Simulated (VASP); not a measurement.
# YVO4 (I4_1/amd) in VASP: single point with r2SCAN

Aim: the single point of YVO4 with r2SCAN.

Program: VASP 6.6.1. These are calculated values, not measurements. Logs are shortened: lines on timing, memory, paths and dates and some standing lists are left out, and cuts for length are marked.

## Step 1: The cell of the first run

Symmetry: I4_1/amd, No. 141, tetragonal system. Conventional cell: a = 7.225 Å, b = 7.225 Å, c = 6.376 Å, α = 90.00°, β = 90.00°, γ = 90.00°. O (site symmetry m) has 1 V at 1.67 Å within 2.2 Å. Within 3.2 Å of Y (site symmetry -4m2) lie 8 O at 2.33 to 2.62 Å and 2 V at 3.19 Å. Within 2.2 Å of V (site symmetry -4m2) lie 4 O at 1.67 Å.

## Step 2: Single point, r2SCAN

POSCAR reads:

```
YVO4
1.0
   -3.6123980000      3.6123980000      3.1880050000
    3.6123980000     -3.6123980000      3.1880050000
    3.6123980000      3.6123980000     -3.1880050000
O Y V
8 2 2
Direct
    0.5400000000      0.3500000000      0.1900000000
    0.1000000000      0.4100000000      0.3100000000
    0.1600000000      0.3500000000      0.8100000000
    0.1000000000      0.7900000000      0.6900000000
    0.2100000000      0.9000000000      0.3100000000
    0.6500000000      0.4600000000      0.8100000000
    0.5900000000      0.9000000000      0.6900000000
    0.6500000000      0.8400000000      0.1900000000
    0.0000000000      0.0000000000      0.0000000000
    0.7500000000      0.2500000000      0.5000000000
    0.5000000000      0.5000000000      0.0000000000
    0.2500000000      0.7500000000      0.5000000000
```

INCAR.step1 reads:

```
PREC     = Accurate       # precision mode
ENCUT    = 520            # plane-wave cutoff, eV
ISMEAR   = -1             # smearing method
SIGMA    = 0.0139         # smearing width, eV
LREAL    = F              # projectors in reciprocal space
LASPH    = T              # aspherical terms in the spheres
NELM     = 60             # most SCF steps
NBANDS   = 60             # bands
GGA      = PE             # functional
ALGO     = Normal         # electronic algorithm
EDIFF    = 1E-4           # SCF threshold, eV
LWAVE    = T              # write WAVECAR
LCHARG   = F              # write CHGCAR
```

INCAR.step2 reads:

```
PREC     = Accurate       # precision mode
ENCUT    = 520            # plane-wave cutoff, eV
EDIFF    = 1E-7           # SCF threshold, eV
ISMEAR   = -1             # smearing method
SIGMA    = 0.0139         # smearing width, eV
LREAL    = F              # projectors in reciprocal space
LASPH    = T              # aspherical terms in the spheres
NELM     = 60             # most SCF steps
ALGO     = Normal         # electronic algorithm
ISIF     = 2              # what is computed and relaxed
LWAVE    = F              # write WAVECAR
LCHARG   = F              # write CHGCAR
METAGGA  = R2SCAN         # meta-GGA
LMIXTAU  = T            
NBANDS   = 60             # bands
ISTART   = 1
```

KPOINTS reads:

```
Automatic mesh
0
Gamma
  6 6 6
```

Potentials or basis: VASP PAW PBE potentials, release 64 (O, Y_sv, V_sv).

Started as:

```
$ cat potpaw_PBE.64/O/POTCAR potpaw_PBE.64/Y_sv/POTCAR potpaw_PBE.64/V_sv/POTCAR > POTCAR
$ cp INCAR.step1 INCAR
$ mpirun -np 1 vasp_std > vasp.out
$ cp INCAR.step2 INCAR
$ mpirun -np 1 vasp_std > vasp.out
```

OUTCAR:

```text
PREC = Accurate
   ENCUT = 520
   EDIFF = 1E-7
   ISMEAR = -1
   LREAL = F
   LASPH = T
   NELM = 60
   ISIF = 2
   METAGGA = R2SCAN
   ISTART = 1

 ion  position               nearest neighbor table
   1  0.540  0.350  0.190-  11 1.67  10 2.33   9 2.62
   2  0.100  0.410  0.310-  12 1.67   9 2.33  10 2.62
   3  0.160  0.350  0.810-  11 1.67  10 2.33   9 2.62
   4  0.100  0.790  0.690-  12 1.67   9 2.33  10 2.62
   5  0.210  0.900  0.310-  12 1.67   9 2.33  10 2.62
   6  0.650  0.460  0.810-  11 1.67  10 2.33   9 2.62
   7  0.590  0.900  0.690-  12 1.67   9 2.33  10 2.62
   8  0.650  0.840  0.190-  11 1.67  10 2.33   9 2.62
   9  0.000  0.000  0.000-   2 2.33   7 2.33   5 2.33   4 2.33   3 2.62   8 2.62   1 2.62   6 2.62
                            11 3.19  11 3.19  10 3.95  10 3.95  10 3.95  10 3.95
  10  0.750  0.250  0.500-   3 2.33   8 2.33   6 2.33   1 2.33   7 2.62   2 2.62   4 2.62   5 2.62
                            12 3.19  12 3.19   9 3.95   9 3.95   9 3.95   9 3.95
  11  0.500  0.500  0.000-   1 1.67   6 1.67   3 1.67   8 1.67   9 3.19   9 3.19
  12  0.250  0.750  0.500-   4 1.67   5 1.67   2 1.67   7 1.67  10 3.19  10 3.19

  LATTYP: Found a body centered tetragonal cell.
 ALAT       =     7.2247960000
 C/A-ratio  =     0.8825176517

  Lattice vectors:

 A1 = (  -3.6123980000,   3.6123980000,   3.1880050000)
 A2 = (   3.6123980000,  -3.6123980000,   3.1880050000)
 A3 = (   3.6123980000,   3.6123980000,  -3.1880050000)

Analysis of symmetry for initial positions (statically):
=====================================================================
 Subroutine PRICEL returns:
 Original cell was already a primitive cell.

 Routine SETGRP: Setting up the symmetry group for a
 body centered tetragonal supercell.

 Subroutine GETGRP returns: Found 16 space group operations
 (whereof  8 operations were pure point group operations)
 out of a pool of 16 trial point group operations.

The static configuration has the point symmetry D_2d.
 The point group associated with its full space group is D_4h.

Analysis of symmetry for dynamics (positions and initial velocities):
=====================================================================
 Subroutine PRICEL returns:
 Original cell was already a primitive cell.

 Routine SETGRP: Setting up the symmetry group for a
 body centered tetragonal supercell.

 Subroutine GETGRP returns: Found 16 space group operations
 (whereof  8 operations were pure point group operations)
 out of a pool of 16 trial point group operations.

The dynamic configuration has the point symmetry D_2d.
 The point group associated with its full space group is D_4h.

 Subroutine INISYM returns: Found 16 space group operations
 (whereof  8 operations are pure point group operations),
 and found     1 'primitive' translations

----------------------------------------------------------------------------------------

                                     Primitive cell

  volume of cell :     166.4065

  direct lattice vectors                    reciprocal lattice vectors
    -3.612398000  3.612398000  3.188005000     0.000000000  0.138412213  0.156837897
     3.612398000 -3.612398000  3.188005000     0.138412213  0.000000000  0.156837897
     3.612398000  3.612398000 -3.188005000     0.138412213  0.138412213  0.000000000

  length of vectors
     6.021811563  6.021811563  6.021811563     0.209179508  0.209179508  0.195744428

  position of ions in fractional coordinates (direct lattice)
     0.540000000  0.350000000  0.190000000
     0.100000000  0.410000000  0.310000000
     0.160000000  0.350000000  0.810000000
     0.100000000  0.790000000  0.690000000
     0.210000000  0.900000000  0.310000000
     0.650000000  0.460000000  0.810000000
     0.590000000  0.900000000  0.690000000
     0.650000000  0.840000000  0.190000000
     0.000000000  0.000000000  0.000000000
     0.750000000  0.250000000  0.500000000
     0.500000000  0.500000000  0.000000000
     0.250000000  0.750000000  0.500000000

  ion indices of the primitive-cell ions
   primitive index   ion index
                 1           1
                 2           2
                 3           3
                 4           4
                 5           5
                 6           6
                 7           7
                 8           8
                 9           9
                10          10
                11          11
                12          12

----------------------------------------------------------------------------------------

 KPOINTS: Automatic mesh

Automatic generation of k-mesh.
 Grid dimensions read from file:
 generate k-points for:    6    6    6

 Generating k-lattice:

  Cartesian coordinates                     Fractional coordinates (reciprocal lattice)
     0.000000000  0.023068702  0.026139650     0.166666667  0.000000000  0.000000000
     0.023068702  0.000000000  0.026139650     0.000000000  0.166666667  0.000000000
     0.023068702  0.023068702  0.000000000     0.000000000  0.000000000  0.166666667

  Length of vectors
     0.034863251  0.034863251  0.032624071

  Shift w.r.t. Gamma in fractional coordinates (k-lattice)
     0.000000000  0.000000000  0.000000000

 Subroutine IBZKPT returns following result:
 ===========================================

 Found     30 irreducible k-points:

 Following reciprocal coordinates:
            Coordinates               Weight
  0.000000  0.000000  0.000000      1.000000
  0.166667  0.000000 -0.000000      8.000000
  0.333333  0.000000  0.000000      8.000000
  0.500000  0.000000 -0.000000      4.000000
  0.166667  0.166667  0.000000      8.000000
  0.333333  0.166667 -0.000000     16.000000
[... 16 lines left out ...]
 -0.333333 -0.333333  0.166667      8.000000
 -0.166667 -0.333333  0.166667      8.000000
 [... further k-points ...]
   k-points           NKPTS =     30   k-points in BZ     NKDIM =     30   number of bands    NBANDS=     60
   number of dos      NEDOS =    301   number of ions     NIONS =     12
   total plane-waves  NPLWV = 110592
   dimension x,y,z NGX =    48 NGY =   48 NGZ =   48
   dimension x,y,z NGXF=    96 NGYF=   96 NGZF=   96
   ions per type =               8   2   2
   NGX,Y,Z   is equivalent  to a cutoff of  13.25, 13.25, 13.25 a.u.
   NGXF,Y,Z  is equivalent  to a cutoff of  26.50, 26.50, 26.50 a.u.
 SYSTEM =  unknown system
   PREC   = accura    normal or accurate (medium, high low for compatibility)
   ISTART =      1    job   : 0-new  1-cont  2-samecut
   ICHARG =      0    charge: 1-file 2-atom 10-const
   ISPIN  =      1    spin polarized calculation?
   LNONCOLLINEAR =      F non collinear calculations
   LSORBIT =      F    spin-orbit coupling
   LASPH  =      T    aspherical Exc in radial PAW
   ENCUT  =  520.0 eV  38.22 Ry    6.18 a.u.  11.20 11.20 11.20*2*pi/ulx,y,z
   NELM   =     60;   NELMIN=  2; NELMDL=  0     # of ELM steps
   EDIFF  = 0.1E-06   stopping-criterion for ELM
   LREAL  =      F    real-space projection
   EDIFFG = 0.1E-05   stopping-criterion for IOM
   NSW    =      0    number of steps for IOM
   IBRION =     -1    ionic relax: 0-MD 1-quasi-New 2-CG
   NFREE  =      0    steps in history (QN), initial steepest desc. (CG)
   ISIF   =      2    stress and relaxation
   ISYM   =      2    0-nonsym 1-usesym 2-fastsym
   POTIM  = 0.5000    time-step for ionic-motion
   TEBEG  =    0.0;   TEEND  =   0.0 temperature during run
   PSTRESS=    0.0 pullay stress
   NELECT =      96.0000    total number of electrons
   NUPDOWN=      -1.0000    fix difference up-down
   EMIN   =  10.00;   EMAX   =-10.00  energy-range for DOS
   EFERMI =   0.00;   METHOD = LEGACY
   ISMEAR =    -1;   SIGMA  =   0.01  broadening in eV -4-tet -1-fermi 0-gaus
   EFERMI_NEDOS =   21; number of points for ismear=-14 and -15
   IALGO  =     38    algorithm
   IMIX   =      4    mixing-type and parameters
     AMIX     =   0.40;   BMIX     =  1.00
     AMIX_MAG =   1.60;   BMIX_MAG =  1.00
  volume/ion in A,a.u.               =      13.87        93.58
  Fermi-wavevector in a.u.,A,eV,Ry     =   1.362831  2.575376 25.270196  1.857307
  Thomas-Fermi vector in A             =   2.489286
   LORBIT       =      0    0 simple, 1 ext, 2 COOP (PROOUT), +10 PAW based schemes
   METAGGA = R2SCAN    functional components
   LHFCALC =     F    Hartree Fock is set to
   AEXX    =    0.0000 exact exchange contribution
   IVDW    =     0    specifies the selected vdW correction
   LEPSILON=     F    determine dielectric tensor
   LRPA    =     F    only Hartree local field effects (RPA)
 non-spin polarized calculation
  energy-cutoff  :      520.00
  volume of cell :      166.41
 maximum number of plane-waves:      4500
 NGX is ok and might be reduce to    48
   NGX = 23   NGY = 23   NGZ = 23

 number of electron      95.9999995 magnetization

 Free energy of the ion-electron system (eV)
  ---------------------------------------------------
  ext. energy  EPLUGINS =         0.00000000
  ---------------------------------------------------
  free energy    TOTEN  =      -155.16398246 eV

  energy without entropy =     -155.16398246  energy(sigma->0) =     -155.16398246

 E-fermi :   1.2430     XC(G=0): -10.6104

 val. band max:        0.9322559956   @ k =   0.0000   0.0000   0.0000
 cond. band min:       4.3873929832   @ k =   0.0000   0.0000   0.0000
 fundamental gap:      3.4551369876
 Fermi energy:         1.2430486284

 k-point     1 :       0.0000    0.0000    0.0000
  band No.  band energies     occupation
      1     -65.0224      2.00000
      2     -65.0220      2.00000
      3     -40.9252      2.00000
      4     -40.9088      2.00000
      5     -38.0011      2.00000
      6     -38.0004      2.00000
[... 52 lines left out ...]
     59       7.2952      0.00000
     60       8.2598      0.00000

 k-point     2 :       0.1667    0.0000   -0.0000
  band No.  band energies     occupation
      1     -65.0224      2.00000
      2     -65.0220      2.00000
      3     -40.9246      2.00000
      4     -40.9098      2.00000
      5     -38.0007      2.00000
      6     -38.0002      2.00000
[... 1383 lines left out ...]
      4     -40.9121      2.00000
      5     -37.9995      2.00000
      6     -37.9993      2.00000
[... 52 lines left out ...]
     59       8.0544      0.00000
     60       8.1943      0.00000

 [... further k-points ...]
[... 5 lines left out ...]
  --------------------------------------------------------------------------------------
  -------------------------------------------------------------------------------------
  Total       -0.5857548     -0.5857548      3.8293899      0.0000000      0.0000000      0.0000000
  in kB       -5.6397036     -5.6397036     36.8697335      0.0000000      0.0000000      0.0000000
  external PRESSURE =       8.5301087 kB  Pullay stress =       0.0000000 kB

 VOLUME and BASIS-vectors are now :
 -----------------------------------------------------------------------------
  energy-cutoff  :      520.00
  volume of cell :      166.41
      direct lattice vectors                 reciprocal lattice vectors
    -3.612398000  3.612398000  3.188005000     0.000000000  0.138412213  0.156837897
     3.612398000 -3.612398000  3.188005000     0.138412213  0.000000000  0.156837897
     3.612398000  3.612398000 -3.188005000     0.138412213  0.138412213  0.000000000

 POSITION                                       TOTAL-FORCE (eV/Angst)
 -----------------------------------------------------------------------------------
      0.00000      1.37271      2.23160        -0.000000      1.319682     -2.122309
      2.23969      0.00000      0.63760        -1.319682     -0.000000     -2.122309
      3.61240      2.23969     -0.95640        -0.000000     -1.319682     -2.122309
      4.98511      0.00000      0.63760         1.319682     -0.000000     -2.122309
      3.61240     -1.37271      2.55040         0.000000     -1.319682      2.122309
      2.23969      3.61240      0.95640        -1.319682      0.000000      2.122309
      3.61240      1.37271      2.55040         0.000000      1.319682      2.122309
      1.37271     -0.00000      4.14441         1.319682      0.000000      2.122309
      0.00000      0.00000      0.00000        -0.000000     -0.000000      0.000000
      0.00000      3.61240      1.59400        -0.000000     -0.000000      0.000000
      0.00000      0.00000      3.18800         0.000000     -0.000000      0.000000
      3.61240      0.00000      1.59400        -0.000000     -0.000000      0.000000
 -----------------------------------------------------------------------------------
    total drift:                                0.000000     -0.000000     -0.000000

  FREE ENERGIE OF THE ION-ELECTRON SYSTEM (eV)
  ---------------------------------------------------
  free  energy   TOTEN  =      -155.1639824633 eV

  energy  without entropy=     -155.1639824633  energy(sigma->0) =     -155.16398246
```

Run time: 13 min. Hardware: 1 thread of Intel Xeon Platinum 8559C (Emerald Rapids), shared host; peak memory 0.52 GiB.

What came out:

```
Free energy            : -155.1640 eV
Pressure               : 0.9 GPa
Largest force          : 2.499 eV/Å
Band gap on the k mesh : 3.46 eV
```

Forces in eV/Å, atoms in the order of the input:
```
O    0.000  1.320 -2.122
O   -1.320  0.000 -2.122
O    0.000 -1.320 -2.122
O    1.320  0.000 -2.122
O    0.000 -1.320  2.122
O   -1.320  0.000  2.122
O    0.000  1.320  2.122
O    1.320  0.000  2.122
Y    0.000  0.000  0.000
Y    0.000  0.000  0.000
V    0.000  0.000  0.000
V    0.000  0.000  0.000
```

Stress tensor (GPa, compression positive):
```
-0.56  0.00  0.00
 0.00 -0.56  0.00
 0.00  0.00  3.69
```

Caveat: the PAW data sets were made with another functional, which shifts forces and pressure a little. A k mesh can miss the band edges.
